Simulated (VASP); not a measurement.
VASP runs on Ni3Si (L1_2) share one base input (PBE GGA, plane waves, VASP's PBE PAW potentials (set 64)) and change the settings named in each case.

File KPOINTS:
```
Automatic mesh
0
Gamma
8 8 8
0 0 0
```

### POSCAR
```
Ni3Si
1
    3.5050560000     0.0000000000     0.0000000000
    0.0000000000     3.5949610000     0.0000000000
    0.0000000000     0.0000000000     3.6058960000
Si Ni
1 3
Direct
  0.0000000000   0.0000000000   0.0000000000
  0.0000000000   0.5000000000   0.5000000000
  0.5000000000   0.0000000000   0.5000000000
  0.5235490000   0.5000000000   0.0000000000
```

INCAR:
```
# general
SYSTEM   =  Ni3Si
PREC     =  Accurate
ENCUT    =  400   # plane-wave cut-off (eV)
LREAL    =  .False.   # projection in real space or not
LASPH    =  .True.

# electronic loop
EDIFF    =  1E-6
NELM     =  100   # most electronic steps
ALGO     =  Normal   # blocked Davidson
LMAXMIX  =  4   # l cut-off of mixed one-centre charges

# smearing
ISMEAR   =  1   # Methfessel-Paxton
SIGMA    =  0.1

# functional
GGA      =  PE   # PBE

# ions
ISIF     =  2

# output
LWAVE    =  .False.
LCHARG   =  .False.
```

POTCAR, in this order: Si Ni (PBE.64 set). Program: vasp_std.

```json
[
 {"change": "base run", "E(σ→0) (eV/atom)": "-5.8936", "pressure (GPa)": "-9.81", "largest force (eV/Å)": "0.581", "−TS (eV)": "0.0012"},
 {"change": "LDAU = .TRUE., LDAUJ = 0 0, LDAUL = -1 2, LDAUTYPE = 2, LDAUU = 0 1.0", "E(σ→0) (eV/atom)": "-5.4007", "pressure (GPa)": "-11.68", "largest force (eV/Å)": "0.550", "−TS (eV)": "0.0012"},
 {"change": "LDAU = .TRUE., LDAUJ = 0 0, LDAUL = -1 2, LDAUTYPE = 2, LDAUU = 0 2.0", "E(σ→0) (eV/atom)": "-4.9202", "pressure (GPa)": "-13.63", "largest force (eV/Å)": "0.517", "−TS (eV)": "0.0012"},
 {"change": "LDAU = .TRUE., LDAUJ = 0 0, LDAUL = -1 2, LDAUTYPE = 2, LDAUU = 0 3.0", "E(σ→0) (eV/atom)": "-4.4530", "pressure (GPa)": "(withheld)", "largest force (eV/Å)": "(withheld)", "−TS (eV)": "0.0010"},
 {"change": "LDAU = .TRUE., LDAUJ = 0 0, LDAUL = -1 2, LDAUTYPE = 2, LDAUU = 0 4.0", "E(σ→0) (eV/atom)": "-4.0008", "pressure (GPa)": "-17.59", "largest force (eV/Å)": "0.426", "−TS (eV)": "0.0014"},
 {"change": "LDAU = .TRUE., LDAUJ = 0 0, LDAUL = -1 2, LDAUTYPE = 2, LDAUU = 0 5.0", "E(σ→0) (eV/atom)": "-3.5649", "pressure (GPa)": "-19.76", "largest force (eV/Å)": "0.389", "−TS (eV)": "0.0011"},
 {"change": "LDAU = .TRUE., LDAUJ = 0 0, LDAUL = -1 2, LDAUTYPE = 2, LDAUU = 0 6.0", "E(σ→0) (eV/atom)": "-3.1457", "pressure (GPa)": "-22.06", "largest force (eV/Å)": "0.346", "−TS (eV)": "-0.0003"},
 {"change": "LDAU = .TRUE., LDAUJ = 0 0, LDAUL = -1 2, LDAUTYPE = 2, LDAUU = 0 8.0", "E(σ→0) (eV/atom)": "-2.3648", "pressure (GPa)": "-26.95", "largest force (eV/Å)": "0.255", "−TS (eV)": "0.0000"},
 {"change": "LDAU = .TRUE., LDAUJ = 0 0, LDAUL = -1 2, LDAUTYPE = 2, LDAUU = 0 5.0, LMAXMIX = 2", "E(σ→0) (eV/atom)": "-3.5649", "pressure (GPa)": "-19.74", "largest force (eV/Å)": "0.389", "−TS (eV)": "0.0011"}
]
```

**Question.** Some entries are withheld; supply them.

**Answer.** 
- LDAU = .TRUE., LDAUJ = 0 0, LDAUL = -1 2, LDAUTYPE = 2, LDAUU = 0 3.0, pressure (GPa): -15.57
- LDAU = .TRUE., LDAUJ = 0 0, LDAUL = -1 2, LDAUTYPE = 2, LDAUU = 0 3.0, largest force (eV/Å): 0.473

Energies of different potentials or functionals have different zeros.

Left out are runs that ran out of time, are held back, or changed the cell or the kind of run, fixed moments of cells without a moment, rows past the twelfth, gaps on odd meshes, pressures of charged cells and columns that move by less than the noise.

The compound is Ni3Si in the L1_2 structure. The cell was not relaxed at this level, it is distorted from the ideal structure. The run is not spin-polarised, so no magnetic state was tried.
